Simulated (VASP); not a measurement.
The cell holds one SrTe (rock salt) (110) slab, with vacuum along c, ions free to move until forces fall under 0.03 eV/Å, no reconstruction beyond this cell, dipole correction on. Ionisation potential and electron affinity count from the cell's own band edges, surface states included.

Given:

```yaml
crystal:
  lattice:
    - [4.67788, 0.00000, 0.00000]
    - [0.00000, 6.61553, 0.00000]
    - [0.00000, 0.00000, 24.25560]
  atoms:
    - { symbol: Te, position: [0.50000, 0.00000, 0.35266] }
    - { symbol: Te, position: [0.50000, 0.00000, 0.54575] }
    - { symbol: Te, position: [0.00000, 0.50000, 0.45425] }
    - { symbol: Te, position: [0.00000, 0.50000, 0.64734] }
    - { symbol: Sr, position: [0.50000, 0.50000, 0.36574] }
    - { symbol: Sr, position: [0.00000, 0.00000, 0.44473] }
    - { symbol: Sr, position: [0.50000, 0.50000, 0.55527] }
    - { symbol: Sr, position: [0.00000, 0.00000, 0.63426] }
```

These are PBEsol GGA, VASP's PBE PAW potentials (set 64) (plane waves; VASP 6.6.1) values and carry that method's errors. Run with 400 eV cut-off, 4×3×1 Γ-centred mesh, Gaussian smearing of 0.050 eV, potentials Te Sr_sv.

```json
{
  "surface_energy": "0.63 J/m²",
  "ionisation_potential": "4.25 eV",
  "electron_affinity": "2.59 eV"
}
```

The cell is a thin slab with vacuum, built from SrTe (rock salt): (110) face. It is only four atomic layers thick, and its surface energy is a rough value, not converged with thickness.
